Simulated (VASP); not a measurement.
```xyz
2
Lattice="0.0000 2.8818 2.8818 2.8818 0.0000 2.8818 2.8818 2.8818 0.0000" Properties=species:S:1:pos:R:3 pbc="T T T"
Eu     0.0000     0.0000     0.0000
S      2.8818     2.8818     2.8818
```

Computed with SCAN meta-GGA, VASP's PBE PAW potentials (set 64) (plane waves; VASP). Run with 520 eV cut-off, 8×8×8 Γ-centred mesh, Gaussian smearing of 0.050 eV, potentials Eu_2 S.

The 4f electrons are frozen in the core of the lanthanide potential, so 4f levels, which can set the real gap, and their magnetism are missing.

Task: What does the run give for the energy per atom (σ→0), pressure, band gap (on the k-mesh) with the smallest direct gap where there is one?

Result: 
```json
{
 "band gap (on the k-mesh)": "2.22 eV",
 "smallest direct gap (on the k-mesh)": "2.65 eV",
 "energy per atom (σ→0)": "-28.528 eV/atom",
 "pressure": "2.17 GPa"
}
```

Total energies compare only between runs with the same potentials, cut-off and functional.

The compound is EuS in the rock salt structure. This cell is one point of a volume scan, at 0.97 of the reference volume.
